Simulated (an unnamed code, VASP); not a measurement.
# In2O: VASP beside the unnamed code, part 2 of 2

Wanted: the spread between two codes on one cell, functional and k mesh. The cell is generated by rule, not measured, and may not be a known phase. Of the first pair: The two relaxations start from unlike cells of this crystal (the structure described is the unnamed code's start), so only their ends are compared.

VASP 6.6.1 and the unnamed code.

So far: The starting structure; VASP: relaxation of cell and atoms, PBE with D4, pair 1; the unnamed code: relaxation of cell and atoms, PBE with D4, pair 1; Side by side.

**5. VASP: relaxation of cell and atoms, PBE with D4, pair 2**

Level of this step: PBE with D4; plane waves and PAW (In_d, O); invented cell (VASP).

The relaxed volume is the usual yardstick between codes: in a stiff, nearly cubic crystal its relative difference is about their pressure difference at one cell divided by the bulk modulus. Its start cell is another than that of the pair before, and may be another structure of the material.

The input, INCAR:

```
SYSTEM = In2O
PREC = Accurate
ENCUT = 600
EDIFF = 1E-07
NELM = 120
ISMEAR = 0
SIGMA = 0.1
LREAL = .FALSE.
ALGO = Normal
GGA = PE
IVDW = 13
NBANDS = 22
LORBIT = 11
LWAVE = .FALSE.
LCHARG = .FALSE.
ISIF = 3
IBRION = 2
NSW = 80
EDIFFG = -0.005
LASPH = .TRUE.
GGA_COMPAT = .FALSE.
NELMIN = 4
KPAR = 2
```

The input, POSCAR:

```
In2O
1.0
    0.0000000000      3.1694380000      3.1694380000
    3.1694380000      0.0000000000      3.1694380000
    3.1694380000      3.1694380000      0.0000000000
In O
2 1
Direct
    0.2500000000      0.2500000000      0.2500000000
    0.7500000000      0.7500000000      0.7500000000
    0.0000000000      0.0000000000      0.0000000000
```

The input, KPOINTS:

```
Automatic mesh
0
Gamma
12 12 12
0 0 0
```

Potentials, in the order of the species: In_d and O (PBE family, release 64).

On the command line:

```sh
> mpirun -np 2 vasp_std
```

Numbers of over 12 decimals in the logs are rounded to 6 here.

The program printed:

```text
[... set-up lines as in an earlier step ...]
 entering main loop
       N       E                     dE             d eps       ncg     rms          rms(c)
DAV:   1     0.283949627212E+03    0.28395E+03   -0.16839E+04  3168   0.214E+03
DAV:   2     0.207632650909E+02   -0.26319E+03   -0.25091E+03  3246   0.444E+02
DAV:   3    -0.120852671908E+02   -0.32849E+02   -0.30146E+02  4130   0.153E+02
DAV:   4    -0.133817773797E+02   -0.12965E+01   -0.12929E+01  3584   0.309E+01
[...]
DAV:  16    -0.105935091590E+02    0.99836E-06   -0.15338E-06  4094   0.119E-02    0.737E-03
DAV:  17    -0.105935092618E+02   -0.10274E-06   -0.31388E-07  2972   0.316E-03    0.382E-03
DAV:  18    -0.105935092381E+02    0.23668E-07   -0.42185E-08  1834   0.199E-03
   1 F= -.11420590E+02 E0= -.11417454E+02  d E =-.114206E+02
[...]
N       E                     dE             d eps       ncg     rms          rms(c)
DAV:   1    -0.105932554999E+02    0.25376E-03   -0.10089E-02  3804   0.157E+00    0.140E-01
DAV:   2    -0.105929667840E+02    0.28872E-03   -0.11857E-03  3872   0.470E-01    0.870E-02
DAV:   3    -0.105928396987E+02    0.12709E-03   -0.27511E-04  5038   0.217E-01    0.390E-02
DAV:   4    -0.105928135487E+02    0.26150E-04   -0.85267E-05  4078   0.126E-01    0.104E-02
DAV:   5    -0.105928143459E+02   -0.79720E-06   -0.61588E-06  3360   0.180E-02    0.720E-03
DAV:   6    -0.105928159024E+02   -0.15565E-05   -0.97898E-07  2902   0.875E-03    0.182E-03
DAV:   7    -0.105928161745E+02   -0.27204E-06   -0.10568E-07  2454   0.383E-03    0.776E-04
DAV:   8    -0.105928163747E+02   -0.20026E-06   -0.43776E-08  1758   0.262E-03    0.207E-04
DAV:   9    -0.105928163623E+02    0.12418E-07   -0.14805E-08  1638   0.174E-03
   2 F= -.11420605E+02 E0= -.11417469E+02  d E =-.149316E-04
 trial-energy change:   -0.000015  1 .order   -0.000013   -0.000024   -0.000002
 step:   1.0591(harm=  1.0926)  dis= 0.00000  next Energy=   -11.420605 (dE=-0.150E-04)
 reached required accuracy - stopping structural energy minimisation
```

OUTCAR, selected parts (step 5):

```text
  Edisp (eV):   -0.82779

  Total      -0.00189    -0.00189    -0.00189    -0.00000    -0.00000     0.00000
  in kB      -0.04754    -0.04754    -0.04754    -0.00000    -0.00000     0.00000
  external pressure =       -0.05 kB  Pullay stress =        0.00 kB

 POSITION                                       TOTAL-FORCE (eV/Angst)
 -----------------------------------------------------------------------------------
      1.58415      1.58415      1.58415         0.000000      0.000000      0.000000
      4.75245      4.75245      4.75245        -0.000000     -0.000000     -0.000000
      0.00000      3.16830      3.16830        -0.000000     -0.000000      0.000000
 -----------------------------------------------------------------------------------
    total drift:                                0.000000      0.000000      0.000000

  FREE ENERGIE OF THE ION-ELECTRON SYSTEM (eV)
  ---------------------------------------------------
  free  energy   TOTEN  =       -11.4206049881 eV

  energy  without entropy=      -11.4143338786  energy(sigma->0) =      -11.41746943

[... 1 part as in an earlier step ...]

[... 3 further parts left out ...]
[key lines of the parts left out:]
E-fermi :   6.1238
```

**6. The unnamed code: relaxation of cell and atoms, PBE with D4, pair 2**

The same cell, functional, mesh and smearing now go to the unnamed code, which takes its cutoff from its data sets.

The cell is taken from a series of runs on this material, whose earlier steps may have relaxed, scaled, displaced or heated it; both programs get it as it stands.

The input, input.yaml:

```yaml
crystal:
  lattice:
    - [0.0, 3.1694379066, 3.1694379066]
    - [3.1694379066, 0.0, 3.1694379066]
    - [3.1694379066, 3.1694379066, 0.0]
  atoms:
    - { symbol: In, position: [0.25, 0.25, 0.25] }
    - { symbol: In, position: [0.75, 0.75, 0.75] }
    - { symbol: O, position: [0.0, 0.0, 0.0] }
kpoints:
  mp_grid: { grid: [12, 12, 12] }
hamiltonian:
  xc: pbe
  dispersion: d4
scf:
  occupations: { method: gaussian, width: 0.1 }
output:
  forces: true
  stress: true
  eigenvalues: true
relax:
  adjacent_minimum: "off"
  f_tol: 0.005
  max_steps: 80
  cell: { stress_tol: 0.05 }
```

On the command line:

```sh
> dft run input.yaml --threads 8 --pin off --max-ram 14336MiB --backend cpu --events-out ev --progress --plain --runs-dir out
```

The program printed:

```text
[...]
Crystal: 3 atoms, lattice volume = 63.676 Å³
Basis set: ecut = 420 eV, 1243 PW (Γ), exchange–correlation on 60×60×60 points (8 copies of the dense FFT grid, shifted against one another)
Bands: 20, of which v1, the nominal top of the filled ones, is band 16 counted from 1 (15 counted from 0)
Symmetry: 48 space group operations
[...]
k-points: 72 of 1728
[...]
--- Relaxed structure (1 steps of the walk, 1 accepted, 1 SCFs on fresh bases) ---
[...]
cell:  # Å, volume = 63.6761 Å³
    - [0.0, 3.1694379066, 3.1694379066]
    - [3.1694379066, 0.0, 3.1694379066]
    - [3.1694379066, 3.1694379066, 0.0]
  atoms:
    - { symbol: In, position: [0.25, 0.25, 0.25] }
    - { symbol: In, position: [0.750000, 0.750000, 0.750000] }
    - { symbol: O, position: [0.0, 0.0, 0.0] }
[key lines of the parts left out:]
SCF converged after 4 iterations
Free energy (F): -11761.943740 eV
Fermi energy:    8.733242 eV
P = ⅓ Tr σ = -0.0270 GPa (-0.270 kbar)
```

Elapsed: 1.2 s, on 8 threads of Intel Xeon Platinum 8488C (Sapphire Rapids), shared host; peak memory 0.52 GiB.

**7. Comparison**

Compared:

```
                                         quantity  unnamed  VASP  difference
                                      volume (Å³)   63.68  63.61     +0.11 %
edge a after relaxation, in the typed setting (Å)   4.482  4.481     +0.04 %
```

**8. What came out**

| Item | Value |
| --- | --- |
| difference in volume (relaxation of cell and atoms, PBE with D4, pair 1) | 0.19 % |
| difference in volume (relaxation of cell and atoms, PBE with D4, pair 2) | 0.11 % |

The difference in volume is 0.19 % (relaxation of cell and atoms, PBE with D4, pair 1), within the 1.2 % picked in this series as the mark of a large difference, as far as the stopping tolerances let one tell. Such differences can come from data sets, numerical settings and the points named under the comparisons, not from the functional's error against experiment.

[Lines on the potential files, build, host, timing and source positions are cut from VASP's logs without a mark.]

[Logs are printed without paths, hosts, clocks, repeated set-up lines and the standing remarks that a program may print on its own settings, such as how far it seeks lower states.]

[Hosts, paths, dates, database ids (printed as entryN), source tags and the programs' standing remarks are cut or masked in the printed files.]

[VASP runs that did not converge can be left out without a line of their own.]
